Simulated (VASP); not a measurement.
These are PBEsol GGA, VASP's PBE PAW potentials (set 64) (plane waves; VASP) values and carry that method's errors.

VASP ran on this input.

### KPOINTS
```
Automatic mesh
0
Gamma
10 10 9
0 0 0
```

**POSCAR**
```
MoN
1
    2.7339450000     0.0000000000     0.0000000000
   -1.3669720000     2.3676660000     0.0000000000
    0.0000000000     0.0000000000     2.6681950000
Mo N
1 1
Direct
  0.0000000000   0.0000000000   0.0000000000
  0.6666670000   0.3333330000   0.5000000000
```

INCAR:
```
SYSTEM = MoN
PREC = Accurate
ENCUT = 520
EDIFF = 1E-6
NELM = 100
ALGO = Normal
LREAL = .FALSE.
LASPH = .TRUE.
ISMEAR = 0
SIGMA = 0.05
GGA = PS
LMAXMIX = 4
LWAVE = .FALSE.
LCHARG = .FALSE.
IBRION = 2
ISIF = 3
NSW = 60
EDIFFG = -0.01
```

POTCAR, in this order: Mo_sv N (PBE.64 set). Program: vasp_std.

Energy and stress use the plane-wave basis of the starting cell.

Question: Predict the energy per atom (σ→0), volume per atom, band gap (on the k-mesh).

Answer: 
| Quantity | Value |
|---|---|
| energy per atom (σ→0) | -10.689 eV/atom |
| band gap (on the k-mesh) | none (metal, semimetal or under 0.01 eV) |
| volume per atom | 9.91 Å^3/atom |

File OSZICAR:
```
...
DAV:   6    -0.213785973912E+02    0.67994E-08   -0.37299E-07   915   0.608E-03
   6 F= -.21378597E+02 E0= -.21377711E+02  d E =-.144877E-03
       N       E                     dE             d eps       ncg     rms          rms(c)
DAV:   1    -0.213786855502E+02   -0.88152E-04   -0.33961E-03  1849   0.663E-01    0.523E-02
DAV:   2    -0.213786261373E+02    0.59413E-04   -0.13286E-04  1935   0.105E-01    0.226E-02
DAV:   3    -0.213786115131E+02    0.14624E-04   -0.54418E-05  1940   0.629E-02    0.837E-03
DAV:   4    -0.213786112303E+02    0.28272E-06   -0.19259E-06  1298   0.144E-02
   7 F= -.21378611E+02 E0= -.21377735E+02  d E =-.158716E-03
```

The structure was generated: MoN was put into the WC type (P-6m2), which need not be its known phase. This run relaxes it. Symmetry was kept, so distortions that lower it aren't found. The electron count is odd and the run is not spin-polarised, which forces a metal.
